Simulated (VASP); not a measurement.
VASP runs on CdTe (space group F-43m) share one base input (PBE GGA, plane waves, VASP's PBE PAW potentials (set 64)) and change the settings named in each case.

### KPOINTS
```
Automatic mesh
0
Gamma
9 9 9
0 0 0
```

### INCAR
```
SYSTEM = CdTe
PREC = Accurate
ENCUT = 300
EDIFF = 1E-6
NELM = 100
ALGO = Normal
LREAL = .FALSE.
LASPH = .TRUE.
ISMEAR = 0
SIGMA = 0.01
GGA = PE
LMAXMIX = 4
LWAVE = .FALSE.
LCHARG = .FALSE.
ISIF = 2
```

POSCAR:
```
CdTe
1
    0.0000000000     3.2919610000     3.2919610000
    3.2919610000     0.0000000000     3.2919610000
    3.2919610000     3.2919610000     0.0000000000
Cd Te
1 1
Direct
  0.0000000000   0.0000000000   0.0000000000
  0.2500000000   0.2500000000   0.2500000000
```

POTCAR, in this order: Cd Te (PBE.64 set). Program: vasp_std.

```csv
change,E(σ→0) (eV/atom),pressure (GPa)
base run,-2.4040,0.67
GGA = PS,-2.7388,-1.51
"GGA_COMPAT = .FALSE., LNONCOLLINEAR = .TRUE., LSORBIT = .TRUE., MAGMOM = 0.0 0.0 0.0 0.0 0.0 0.0, program vasp_ncl",?,?
KPOINTS 2×2×2 Γ-centred mesh,?,?
```

Question: Fill in the missing entries.

Answer: 
- GGA_COMPAT = .FALSE., LNONCOLLINEAR = .TRUE., LSORBIT = .TRUE., MAGMOM = 0.0 0.0 0.0 0.0 0.0 0.0, program vasp_ncl, E(σ→0) (eV/atom): -2.4673
- GGA_COMPAT = .FALSE., LNONCOLLINEAR = .TRUE., LSORBIT = .TRUE., MAGMOM = 0.0 0.0 0.0 0.0 0.0 0.0, program vasp_ncl, pressure (GPa): 0.70
- KPOINTS 2×2×2 Γ-centred mesh, E(σ→0) (eV/atom): -1.8019
- KPOINTS 2×2×2 Γ-centred mesh, pressure (GPa): 3.95

Energies of different potentials or functionals have different zeros.

The structure comes from a computed database's CdTe entry; how it stands against other phases isn't given here. The cell was not relaxed at this level, its lattice was scaled by up to 2.5 %.
